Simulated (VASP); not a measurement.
These are PBEsol GGA, VASP's PBE PAW potentials (set 64) (plane waves; VASP) values and carry that method's errors.

A VASP calculation is set up with these files.

**INCAR**
```
ENCUT = 400
LWAVE = .FALSE.
SIGMA = 0.05   # width (eV)
ALGO = Normal
EDIFF = 1E-7
ISMEAR = 0   # Gaussian
LORBIT = 11
LCHARG = .FALSE.
NELM = 100   # most electronic steps
GGA = PS
LMAXMIX = 4
PREC = Accurate
ICHARG = 11   # fixed density
LREAL = .FALSE.   # projection in real space or not
LASPH = .TRUE.   # aspherical one-centre terms
SYSTEM = YSb
```

KPOINTS:
```
k-points along high-symmetry lines
15
Line-mode
Reciprocal
  0.000000   0.000000   0.000000 ! GAMMA
  0.000000   0.500000   0.000000 ! X

  0.000000   0.500000   0.000000 ! X
  0.500000   0.500000   0.000000 ! M

  0.500000   0.500000   0.000000 ! M
  0.000000   0.000000   0.000000 ! GAMMA

  0.000000   0.000000   0.000000 ! GAMMA
  0.500000   0.500000   0.500000 ! R

  0.500000   0.500000   0.500000 ! R
  0.000000   0.500000   0.000000 ! X

  0.500000   0.500000   0.500000 ! R
  0.500000   0.500000   0.000000 ! M
```

File POSCAR:
```
YSb
1
    3.7455395651     0.0000000000    -0.0000000000
    0.0000000000     3.7455395651    -0.0000000000
    0.0000000000     0.0000000000     3.7455395651
Y Sb
1 1
Direct
  0.0000000000   0.0000000000   0.0000000000
  0.5000000000   0.5000000000   0.5000000000
```

POTCAR, in this order: Y_sv Sb (PBE.64 set). Program: vasp_std. Read from the step before: CHGCAR.

Output of the run:

File OSZICAR:
```
       N       E                     dE             d eps       ncg     rms          rms(c)
DAV:   1     0.416712760526E+02    0.41671E+02   -0.64866E+03  2160   0.996E+02
DAV:   2    -0.103635910581E+02   -0.52035E+02   -0.49494E+02  2608   0.198E+02
DAV:   3    -0.129011995353E+02   -0.25376E+01   -0.24315E+01  3108   0.341E+01
DAV:   4    -0.130084493947E+02   -0.10725E+00   -0.10686E+00  3044   0.663E+00
DAV:   5    -0.130112860371E+02   -0.28366E-02   -0.28361E-02  3020   0.945E-01
DAV:   6    -0.130113585214E+02   -0.72484E-04   -0.72483E-04  3056   0.133E-01
DAV:   7    -0.130113594396E+02   -0.91823E-06   -0.91820E-06  3024   0.157E-02
DAV:   8    -0.130113594605E+02   -0.20850E-07   -0.21144E-07  2524   0.198E-03
   1 F= -.13011359E+02 E0= -.13009038E+02  d E =-.464298E-02
```

File OUTCAR:
```
 val. band max:        6.5024716251   @ k =   0.0357   0.5000   0.0357

 cond. band min:       6.5157109157   @ k =   0.2857   0.5000   0.0000



 k-point     1 :       0.0000    0.0000    0.0000
  band No.  band energies     occupation
      1     -36.4455      2.00000
      2     -16.3833      2.00000
      3     -16.3833      2.00000
      4     -16.3833      2.00000
      5      -4.2800      2.00000
      6       5.7294      2.00000
      7       5.7294      2.00000
      8       6.9326      0.00000
      9       6.9326      0.00000
     10       6.9326      0.00000
     11       9.6975      0.00000
     12       9.6976      0.00000

 k-point     2 :       0.0000    0.0357    0.0000
  band No.  band energies     occupation
      1     -36.4453      2.00000
      2     -16.3864      2.00000
      3     -16.3830      2.00000
      4     -16.3830      2.00000
      5      -4.2662      2.00000
      6       5.6448      2.00000
      7       5.7369      2.00000
      8       6.9113      0.00000
      9       6.9113      0.00000
     10       6.9451      0.00000
     11       9.7064      0.00000
     12       9.7260      0.00000

 k-point     3 :       0.0000    0.0714    0.0000
  band No.  band energies     occupation
      1     -36.4448      2.00000
      2     -16.3955      2.00000
      3     -16.3821      2.00000
      4     -16.3821      2.00000
      5      -4.2251      2.00000
      6       5.4035      2.00000
      7       5.7592      2.00000
      8       6.8505      0.00000
      9       6.8505      0.00000
     10       6.9969      0.00000
     11       9.7067      0.00000
     12       9.8090      0.00000

 k-point     4 :       0.0000    0.1071    0.0000
  band No.  band energies     occupation
      1     -36.4440      2.00000
      2     -16.4100      2.00000
      3     -16.3806      2.00000
      4     -16.3806      2.00000
      5      -4.1574      2.00000
      6       5.0434      2.00000
      7       5.7957      2.00000
...
```

YSb is a metal in this structure: bands cross the Fermi level, so the valence band maximum and conduction band minimum printed in OUTCAR don't bound a gap. The density is held fixed in this step, so its total energy and stress have no physical meaning. Unless said otherwise, spin-orbit coupling is left out, though it shifts the bands of the heavy elements here.

The structure was generated: YSb was put into the CsCl type type (Pm-3m), which need not be its known phase. It was relaxed first, which changed the volume by -33 %.
